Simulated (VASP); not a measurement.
Calculation: PBE GGA, VASP's PBE PAW potentials (set 64) (plane waves; VASP).

A VASP calculation is set up with these files.

**INCAR**
```
# general
SYSTEM = MgS(100) slab
PREC   = Normal
ENCUT  = 400
LREAL  = .False.
LASPH  = .True.

# electronic loop
EDIFF  = 1E-5
NELM   = 100
NELMIN = 4
ALGO   = Normal

# smearing
ISMEAR = 0
SIGMA  = 0.05

# functional
GGA    = PE

# ions
IBRION = 2
NSW    = 50
ISIF   = 2
EDIFFG = -0.03

# output
LWAVE  = .True.
LCHARG = .False.

# other
LDIPOL = .True.
IDIPOL = 3
DIPOL  = 0.5 0.5 0.5
```

POSCAR:
```
MgS(100) slab
1
    3.6929481051     0.0000000000     0.0000000000
    0.0000000000     3.6929481051    -0.0000000000
   -0.0000000000    -0.0000000000    30.7330962758
Mg S
6 6
Direct
  0.0000000000   0.5000000000   0.2875820000
  0.5000000000   0.0000000000   0.3725490000
  0.0000000000   0.5000000000   0.4575160000
  0.5000000000   0.0000000000   0.5424840000
  0.0000000000   0.5000000000   0.6274510000
  0.5000000000   0.0000000000   0.7124180000
  0.0000000000   0.5000000000   0.3725490000
  0.5000000000   0.0000000000   0.2875820000
  0.0000000000   0.5000000000   0.5424840000
  0.5000000000   0.0000000000   0.4575160000
  0.0000000000   0.5000000000   0.7124180000
  0.5000000000   0.0000000000   0.6274510000
```

### KPOINTS
```
Automatic mesh
0
Gamma
6 6 1
0 0 0
```

POTCAR, in this order: Mg S (PBE.64 set). Program: vasp_std.

The run wrote:

**OUTCAR**
```
 ion  position               nearest neighbor table
   1  0.000  0.500  0.288-   7 2.61   8 2.61   8 2.61   8 2.61   8 2.61
   2  0.500  0.000  0.373-   8 2.61  10 2.61   7 2.61   7 2.61   7 2.61   7 2.61
   3  0.000  0.500  0.458-   7 2.61  10 2.61  10 2.61  10 2.61  10 2.61   9 2.61
   4  0.500  0.000  0.542-  12 2.61   9 2.61   9 2.61   9 2.61   9 2.61  10 2.61
   5  0.000  0.500  0.627-   9 2.61  11 2.61  12 2.61  12 2.61  12 2.61  12 2.61
   6  0.500  0.000  0.712-  12 2.61  11 2.61  11 2.61  11 2.61  11 2.61
   7  0.000  0.500  0.373-   1 2.61   3 2.61   2 2.61   2 2.61   2 2.61   2 2.61
   8  0.500  0.000  0.288-   2 2.61   1 2.61   1 2.61   1 2.61   1 2.61
   9  0.000  0.500  0.542-   5 2.61   4 2.61   4 2.61   4 2.61   4 2.61   3 2.61
  10  0.500  0.000  0.458-   2 2.61   3 2.61   3 2.61   3 2.61   3 2.61   4 2.61
  11  0.000  0.500  0.712-   5 2.61   6 2.61   6 2.61   6 2.61   6 2.61
  12  0.500  0.000  0.627-   4 2.61   6 2.61   5 2.61   5 2.61   5 2.61   5 2.61
  LATTYP: Found a simple tetragonal cell.
 ALAT       =     3.6929481051
 C/A-ratio  =     8.3221034797
 Subroutine PRICEL returns:
 Original cell was already a primitive cell.
 Subroutine GETGRP returns: Found 16 space group operations
The static configuration has the point symmetry D_2d.
 The point group associated with its full space group is D_4h.
The dynamic configuration has the point symmetry D_2d.
 Subroutine INISYM returns: Found 16 space group operations
 Subroutine IBZKPT returns following result:
 Found     10 irreducible k-points:

 Following reciprocal coordinates:
            Coordinates               Weight
  0.000000  0.000000  0.000000      1.000000
  0.166667  0.000000  0.000000      4.000000
  0.333333  0.000000  0.000000      4.000000
  0.500000  0.000000  0.000000      2.000000
  0.166667  0.166667  0.000000      4.000000
  0.333333  0.166667  0.000000      8.000000
  0.500000  0.166667  0.000000      4.000000
  0.333333  0.333333  0.000000      4.000000
  0.500000  0.333333  0.000000      4.000000
  0.500000  0.500000  0.000000      1.000000
   k-points           NKPTS =     10   k-points in BZ     NKDIM =     10   number of bands    NBANDS=     31
   number of dos      NEDOS =    301   number of ions     NIONS =     12
   total plane-waves  NPLWV =  48600
   dimension x,y,z NGX =    18 NGY =   18 NGZ =  150
   dimension x,y,z NGXF=    36 NGYF=   36 NGZF=  300
   ions per type =               6   6
   PREC   = normal    normal or accurate (medium, high low for compatibility)
   ISTART =      0    job   : 0-new  1-cont  2-samecut
   ICHARG =      2    charge: 1-file 2-atom 10-const
   ISPIN  =      1    spin polarized calculation?
   LNONCOLLINEAR =      F non collinear calculations
   LSORBIT =      F    spin-orbit coupling
   INIWAV =      1    electr: 0-lowe 1-rand  2-diag
   ENCUT  =  400.0 eV  29.40 Ry    5.42 a.u.   6.02  6.02 50.12*2*pi/ulx,y,z
   NELM   =    100;   NELMIN=  4; NELMDL= -5     # of ELM steps
   EDIFF  = 0.1E-04   stopping-criterion for ELM
   LREAL  =      F    real-space projection
   NLSPLINE    = F    spline interpolate recip. space projectors
   LMAXMIX     =    2 max onsite mixed and CHGCAR
   VOSKOWN=      0    Vosko Wilk Nusair interpolation
   EDIFFG = -.3E-01   stopping-criterion for IOM
   NSW    =     50    number of steps for IOM
   NBLOCK =      1;   KBLOCK =     50    inner block; outer block
   IBRION =      2    ionic relax: 0-MD 1-quasi-New 2-CG
   NFREE  =      1    steps in history (QN), initial steepest desc. (CG)
   ISIF   =      2    stress and relaxation
   ISYM   =      2    0-nonsym 1-usesym 2-fastsym
   TEIN   =    0.0    initial temperature
   TEBEG  =    0.0;   TEEND  =   0.0 temperature during run
   SMASS  =  -3.00    Nose mass-parameter (am)
   PSTRESS=    0.0 pullay stress
   NELECT =      48.0000    total number of electrons
   EFERMI =   0.00;   METHOD = LEGACY
   ISMEAR =     0;   SIGMA  =   0.05  broadening in eV -4-tet -1-fermi 0-gaus
   IALGO  =     38    algorithm
   LDIAG  =      T    sub-space diagonalisation (order eigenvalues)
   IMIX   =      4    mixing-type and parameters
...
```

### OSZICAR
```
...
DAV:  10    -0.501933408509E+02    0.98331E-04   -0.14095E-03   784   0.161E-01    0.378E-01
DAV:  11    -0.501932931597E+02    0.47691E-04   -0.16905E-03   746   0.159E-01    0.245E-01
DAV:  12    -0.501925283954E+02    0.76476E-03   -0.36238E-03   761   0.236E-01    0.126E-01
DAV:  13    -0.501928221209E+02   -0.29373E-03   -0.72097E-04   841   0.114E-01    0.141E-01
DAV:  14    -0.501931490888E+02   -0.32697E-03   -0.95427E-05   781   0.491E-02    0.100E-01
DAV:  15    -0.501933324828E+02   -0.18339E-03   -0.59190E-05   696   0.348E-02    0.735E-02
DAV:  16    -0.501936907324E+02   -0.35825E-03   -0.77852E-05   737   0.395E-02    0.413E-02
DAV:  17    -0.501939525335E+02   -0.26180E-03   -0.82063E-05   728   0.369E-02    0.343E-02
DAV:  18    -0.501940658971E+02   -0.11336E-03   -0.15290E-05   523   0.196E-02    0.248E-02
DAV:  19    -0.501941758120E+02   -0.10991E-03   -0.13440E-05   514   0.174E-02    0.231E-02
DAV:  20    -0.501941837947E+02   -0.79827E-05   -0.77157E-06   513   0.137E-02
   1 F= -.50194184E+02 E0= -.50194184E+02  d E =-.501942E+02
       N       E                     dE             d eps       ncg     rms          rms(c)
DAV:   1    -0.502513364004E+02   -0.57161E-01   -0.16371E+00   636   0.496E+00    0.613E-01
DAV:   2    -0.502558853360E+02   -0.45489E-02   -0.78400E-02   739   0.138E+00    0.395E-01
DAV:   3    -0.502553022769E+02    0.58306E-03   -0.48951E-03   817   0.366E-01    0.291E-01
DAV:   4    -0.502548768991E+02    0.42538E-03   -0.75381E-04   801   0.156E-01    0.198E-01
DAV:   5    -0.502547442373E+02    0.13266E-03   -0.23085E-04   842   0.831E-02    0.139E-01
DAV:   6    -0.502545710367E+02    0.17320E-03   -0.43522E-04   685   0.140E-01    0.584E-02
DAV:   7    -0.502546299227E+02   -0.58886E-04   -0.27024E-04   825   0.666E-02    0.266E-02
DAV:   8    -0.502547027524E+02   -0.72830E-04   -0.42910E-05   665   0.282E-02    0.218E-02
DAV:   9    -0.502547325453E+02   -0.29793E-04   -0.70407E-06   464   0.120E-02    0.156E-02
DAV:  10    -0.502548178036E+02   -0.85258E-04   -0.16229E-05   574   0.203E-02    0.810E-03
DAV:  11    -0.502548239571E+02   -0.61535E-05   -0.50264E-06   464   0.103E-02
   2 F= -.50254824E+02 E0= -.50254824E+02  d E =-.606402E-01
       N       E                     dE             d eps       ncg     rms          rms(c)
DAV:   1    -0.502885723235E+02   -0.33755E-01   -0.73750E+00   628   0.104E+01    0.142E+00
DAV:   2    -0.503090686609E+02   -0.20496E-01   -0.35614E-01   739   0.290E+00    0.866E-01
DAV:   3    -0.503063201055E+02    0.27486E-02   -0.22350E-02   825   0.765E-01    0.646E-01
DAV:   4    -0.503046161179E+02    0.17040E-02   -0.32498E-03   778   0.310E-01    0.450E-01
DAV:   5    -0.503034256878E+02    0.11904E-02   -0.27284E-03   741   0.313E-01    0.229E-01
DAV:   6    -0.503034904883E+02   -0.64801E-04   -0.23186E-03   858   0.228E-01    0.105E-01
DAV:   7    -0.503036127224E+02   -0.12223E-03   -0.52874E-04   711   0.985E-02    0.761E-02
DAV:   8    -0.503036359040E+02   -0.23182E-04   -0.75043E-05   738   0.389E-02    0.752E-02
DAV:   9    -0.503040730656E+02   -0.43716E-03   -0.45889E-04   676   0.936E-02    0.938E-02
DAV:  10    -0.503040270019E+02    0.46064E-04   -0.70984E-05   704   0.435E-02    0.840E-02
DAV:  11    -0.503040494993E+02   -0.22497E-04   -0.50682E-05   688   0.276E-02    0.420E-02
DAV:  12    -0.503041343246E+02   -0.84825E-04   -0.40594E-05   671   0.258E-02    0.146E-02
DAV:  13    -0.503041763148E+02   -0.41990E-04   -0.73511E-06   464   0.109E-02    0.200E-02
DAV:  14    -0.503043066247E+02   -0.13031E-03   -0.37698E-05   565   0.217E-02    0.297E-02
DAV:  15    -0.503043765055E+02   -0.69881E-04   -0.29490E-05   592   0.204E-02    0.320E-02
DAV:  16    -0.503043762669E+02    0.23852E-06   -0.35479E-06   457   0.882E-03
   3 F= -.50304376E+02 E0= -.50304376E+02  d E =-.110192E+00
       N       E                     dE             d eps       ncg     rms          rms(c)
DAV:   1    -0.503045198191E+02   -0.14331E-03   -0.28689E-02   635   0.621E-01    0.746E-02
DAV:   2    -0.503046032012E+02   -0.83382E-04   -0.13552E-03   732   0.177E-01    0.627E-02
DAV:   3    -0.503046023259E+02    0.87528E-06   -0.11510E-04   794   0.490E-02    0.477E-02
DAV:   4    -0.503046009307E+02    0.13952E-05   -0.11267E-05   486   0.181E-02
   4 F= -.50304601E+02 E0= -.50304601E+02  d E =-.110417E+00
       N       E                     dE             d eps       ncg     rms          rms(c)
DAV:   1    -0.503180142882E+02   -0.13412E-01   -0.66641E-01   634   0.335E+00    0.422E-01
DAV:   2    -0.503196721573E+02   -0.16579E-02   -0.33193E-02   732   0.956E-01    0.246E-01
DAV:   3    -0.503195189221E+02    0.15324E-03   -0.30339E-03   801   0.287E-01    0.203E-01
DAV:   4    -0.503194233484E+02    0.95574E-04   -0.30337E-04   762   0.966E-02    0.142E-01
DAV:   5    -0.503193055581E+02    0.11779E-03   -0.14648E-04   794   0.969E-02    0.848E-02
DAV:   6    -0.503192662354E+02    0.39323E-04   -0.24362E-04   811   0.113E-01    0.458E-02
DAV:   7    -0.503192788269E+02   -0.12592E-04   -0.17563E-04   704   0.553E-02    0.188E-02
DAV:   8    -0.503192810226E+02   -0.21957E-05   -0.59124E-06   485   0.124E-02
   5 F= -.50319281E+02 E0= -.50319281E+02  d E =-.146801E-01
       N       E                     dE             d eps       ncg     rms          rms(c)
DAV:   1    -0.503219618543E+02   -0.26830E-02   -0.54630E-01   620   0.302E+00    0.382E-01
DAV:   2    -0.503233210507E+02   -0.13592E-02   -0.27610E-02   739   0.865E-01    0.224E-01
DAV:   3    -0.503231841100E+02    0.13694E-03   -0.24611E-03   793   0.262E-01    0.187E-01
DAV:   4    -0.503231133839E+02    0.70726E-04   -0.27338E-04   785   0.891E-02    0.129E-01
DAV:   5    -0.503230116664E+02    0.10172E-03   -0.14481E-04   803   0.967E-02    0.762E-02
DAV:   6    -0.503229912470E+02    0.20419E-04   -0.20385E-04   818   0.100E-01    0.435E-02
DAV:   7    -0.503230074447E+02   -0.16198E-04   -0.13610E-04   697   0.485E-02    0.180E-02
DAV:   8    -0.503230117394E+02   -0.42948E-05   -0.43063E-06   464   0.106E-02
   6 F= -.50323012E+02 E0= -.50323012E+02  d E =-.184108E-01
       N       E                     dE             d eps       ncg     rms          rms(c)
DAV:   1    -0.503265830987E+02   -0.35757E-02   -0.11973E-01   620   0.146E+00    0.252E-01
DAV:   2    -0.503271378243E+02   -0.55473E-03   -0.66382E-03   732   0.411E-01    0.109E-01
DAV:   3    -0.503271135481E+02    0.24276E-04   -0.15506E-04   785   0.747E-02    0.800E-02
DAV:   4    -0.503271141754E+02   -0.62732E-06   -0.15647E-04   763   0.718E-02    0.329E-02
DAV:   5    -0.503271269665E+02   -0.12791E-04   -0.73443E-05   746   0.384E-02    0.202E-02
DAV:   6    -0.503271260890E+02    0.87752E-06   -0.21593E-06   450   0.913E-03
   7 F= -.50327126E+02 E0= -.50327126E+02  d E =-.411435E-02
       N       E                     dE             d eps       ncg     rms          rms(c)
DAV:   1    -0.503283555615E+02   -0.12286E-02   -0.10802E-01   620   0.139E+00    0.243E-01
DAV:   2    -0.503288534770E+02   -0.49792E-03   -0.60988E-03   739   0.393E-01    0.105E-01
DAV:   3    -0.503288240922E+02    0.29385E-04   -0.14496E-04   778   0.730E-02    0.775E-02
DAV:   4    -0.503288149918E+02    0.91004E-05   -0.15105E-04   748   0.722E-02    0.302E-02
DAV:   5    -0.503288235815E+02   -0.85897E-05   -0.73545E-05   739   0.384E-02
   8 F= -.50328824E+02 E0= -.50328824E+02  d E =-.581184E-02
       N       E                     dE             d eps       ncg     rms          rms(c)
DAV:   1    -0.503288688820E+02   -0.53890E-04   -0.96821E-03   634   0.416E-01    0.802E-02
DAV:   2    -0.503289168995E+02   -0.48017E-04   -0.58832E-04   718   0.120E-01    0.314E-02
DAV:   3    -0.503289149017E+02    0.19977E-05   -0.88518E-06   506   0.214E-02    0.225E-02
DAV:   4    -0.503289165634E+02   -0.16616E-05   -0.32808E-05   643   0.343E-02
   9 F= -.50328917E+02 E0= -.50328917E+02  d E =-.590482E-02
```

### OUTCAR
```
------------------------ aborting loop because EDIFF is reached ----------------------------------------
  FORCE on cell =-STRESS in cart. coord.  units (eV):
  Direction    XX          YY          ZZ          XY          YZ          ZX
  --------------------------------------------------------------------------------------
  Total       -2.6961459     -2.6961459     -0.1055427      0.0000000      0.0000000      0.0000000
  in kB      -10.3062636    -10.3062636     -0.4034465      0.0000000      0.0000000      0.0000000
  external PRESSURE =      -7.0053246 kB  Pullay stress =       0.0000000 kB
  volume of cell :      419.13
      direct lattice vectors                 reciprocal lattice vectors
     3.692948105  0.000000000  0.000000000     0.270786367  0.000000000  0.000000000
     0.000000000  3.692948105  0.000000000     0.000000000  0.270786367  0.000000000
     0.000000000  0.000000000 30.733096276     0.000000000  0.000000000  0.032538212
 POSITION                                       TOTAL-FORCE (eV/Angst)
 -----------------------------------------------------------------------------------
      0.00000      1.84647      8.96591         0.000000      0.000000     -0.017125
      1.84647      0.00000     11.38080        -0.000000      0.000000      0.014061
      3.69295      1.84647     14.08247        -0.000000      0.000000      0.020929
      1.84647      0.00000     16.65063        -0.000000      0.000000     -0.020929
      3.69295      1.84647     19.35229        -0.000000     -0.000000     -0.014061
      1.84647      0.00000     21.76718        -0.000000     -0.000000      0.017125
      0.00000      1.84647     11.47406         0.000000     -0.000000     -0.007685
      1.84647      0.00000      8.75178         0.000000     -0.000000      0.013055
      0.00000      1.84647     16.68849        -0.000000     -0.000000      0.000945
      1.84647      0.00000     14.04460        -0.000000     -0.000000     -0.000945
      0.00000      1.84647     21.98132        -0.000000     -0.000000     -0.013055
      1.84647      3.69295     19.25904        -0.000000      0.000000      0.007685
 -----------------------------------------------------------------------------------
    total drift:                               -0.000000      0.000000     -0.000000
  FREE ENERGIE OF THE ION-ELECTRON SYSTEM (eV)
  ---------------------------------------------------
  free  energy   TOTEN  =       -50.3289165634 eV

  energy  without entropy=      -50.3289165634  energy(sigma->0) =      -50.32891656

 reached required accuracy - stopping structural energy minimisation
```
(Selected blocks of OUTCAR.)

File CONTCAR:
```
MgS(100) slab
   1.00000000000000
     3.6929481051000002    0.0000000000000000    0.0000000000000000
     0.0000000000000000    3.6929481051000002    0.0000000000000000
     0.0000000000000000    0.0000000000000000   30.7330962758000013
  Mg              S
     6     6
Direct
     0.0000000000000000    0.5000000000000000    0.2917348234609141
     0.5000000000000000    0.0000000000000000    0.3703109573909917
     1.0000000000000000    0.5000000000000000    0.4582182886215708
     0.5000000000000000    0.0000000000000000    0.5417817113784292
     1.0000000000000000    0.5000000000000000    0.6296890426090083
     0.5000000000000000    0.0000000000000000    0.7082651765390859
     0.0000000000000000    0.5000000000000000    0.3733453194642022
     0.5000000000000000    0.0000000000000000    0.2847672283741098
     0.0000000000000000    0.5000000000000000    0.5430136722132606
     0.5000000000000000    0.0000000000000000    0.4569863277867394
     0.0000000000000000    0.5000000000000000    0.7152327716258903
     0.5000000000000000    1.0000000000000000    0.6266546805357980
```

The cell is a thin slab with vacuum, built from MgS (rock salt): (100) face.
